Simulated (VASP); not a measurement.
Computed with LDA (Ceperley-Alder, Perdew-Zunger), VASP's LDA PAW potentials (set 64) (plane waves; VASP).

The input files of a VASP run:

POSCAR:
```
MgBr2
1
    3.7580048499    -0.0000000000    -0.0000000000
   -1.8790024250     3.2545276543     0.0000000000
   -0.0000000000     0.0000000000     6.0804993585
Mg Br
1 2
Direct
  1.0000000000   0.0000000000   0.0000000000
  0.3333330000   0.6666670000   0.2452635297
  0.6666670000   0.3333330000   0.7547364703
```

KPOINTS:
```
k-points along high-symmetry lines
10
Line-mode
Reciprocal
  0.000000   0.000000   0.000000 ! GAMMA
  0.500000   0.000000   0.000000 ! M

  0.500000   0.000000   0.000000 ! M
  0.333333   0.333333   0.000000 ! K

  0.333333   0.333333   0.000000 ! K
  0.000000   0.000000   0.000000 ! GAMMA

  0.000000   0.000000   0.000000 ! GAMMA
  0.000000   0.000000   0.500000 ! A

  0.000000   0.000000   0.500000 ! A
  0.500000   0.000000   0.500000 ! L

  0.500000   0.000000   0.500000 ! L
  0.333333   0.333333   0.500000 ! H

  0.333333   0.333333   0.500000 ! H
  0.000000   0.000000   0.500000 ! A

  0.500000   0.000000   0.500000 ! L
  0.500000   0.000000   0.000000 ! M

  0.333333   0.333333   0.500000 ! H
  0.333333   0.333333   0.000000 ! K
```

INCAR:
```
SYSTEM = MgBr2
PREC = Accurate
ENCUT = 400
EDIFF = 1E-7
NELM = 100
ALGO = Normal
LREAL = .FALSE.
LASPH = .TRUE.
ISMEAR = 0
SIGMA = 0.05
LMAXMIX = 4
LWAVE = .FALSE.
LCHARG = .FALSE.
LORBIT = 11
ICHARG = 11
```

POTCAR, in this order: Mg Br (LDA.64 set). Program: vasp_std. Read from the step before: CHGCAR.

Output

File OSZICAR:
```
       N       E                     dE             d eps       ncg     rms          rms(c)
DAV:   1     0.768832391324E+02    0.76883E+02   -0.57357E+03  2168   0.883E+02
DAV:   2    -0.444480201115E+01   -0.81328E+02   -0.74841E+02  3148   0.164E+02
DAV:   3    -0.100171747942E+02   -0.55724E+01   -0.55512E+01  2688   0.505E+01
DAV:   4    -0.100736372695E+02   -0.56462E-01   -0.56424E-01  2640   0.612E+00
DAV:   5    -0.100743305438E+02   -0.69327E-03   -0.69322E-03  2676   0.672E-01
DAV:   6    -0.100743443758E+02   -0.13832E-04   -0.13831E-04  2660   0.934E-02
DAV:   7    -0.100743447279E+02   -0.35203E-06   -0.35206E-06  2652   0.139E-02
DAV:   8    -0.100743447376E+02   -0.97301E-08   -0.97382E-08  2148   0.222E-03
   1 F= -.10074345E+02 E0= -.10074345E+02  d E =-.197953E-11
```

### OUTCAR
```
 val. band max:        0.8337783251   @ k =   0.0000   0.0000   0.0000

 cond. band min:       5.0023708146   @ k =   0.0000   0.0000   0.0000



 k-point     1 :       0.0000    0.0000    0.0000
  band No.  band energies     occupation
      1     -13.3853      2.00000
      2     -12.5848      2.00000
      3      -3.0696      2.00000
      4       0.1525      2.00000
      5       0.1525      2.00000
      6       0.6252      2.00000
      7       0.6252      2.00000
      8       0.8338      2.00000
      9       5.0024      0.00000
     10       6.4809      0.00000
     11       9.5879      0.00000
     12       9.5879      0.00000

 k-point     2 :       0.0556    0.0000    0.0000
  band No.  band energies     occupation
      1     -13.3678      2.00000
      2     -12.5765      2.00000
      3      -3.0428      2.00000
      4       0.0197      2.00000
      5       0.1135      2.00000
      6       0.4841      2.00000
      7       0.6195      2.00000
      8       0.8217      2.00000
      9       5.1747      0.00000
     10       6.6308      0.00000
     11       9.3078      0.00000
     12       9.6521      0.00000

 k-point     3 :       0.1111    0.0000    0.0000
  band No.  band energies     occupation
      1     -13.3164      2.00000
      2     -12.5531      2.00000
      3      -2.9640      2.00000
      4      -0.3389      2.00000
      5       0.0100      2.00000
      6       0.1348      2.00000
      7       0.5966      2.00000
      8       0.7812      2.00000
      9       5.6095      0.00000
     10       7.0156      0.00000
     11       8.8531      0.00000
     12       9.8207      0.00000

 k-point     4 :       0.1667    0.0000    0.0000
  band No.  band energies     occupation
      1     -13.2346      2.00000
      2     -12.5179      2.00000
      3      -2.8396      2.00000
      4      -0.8308      2.00000
      5      -0.3001      2.00000
      6      -0.1316      2.00000
      7       0.5505      2.00000
...
```

The density is held fixed in this step, so its total energy and stress have no physical meaning.

The structure comes from a computed database's MgBr2 entry (P-3m1); how it stands against other phases isn't given here. It was relaxed first, which changed the volume by -10 %.
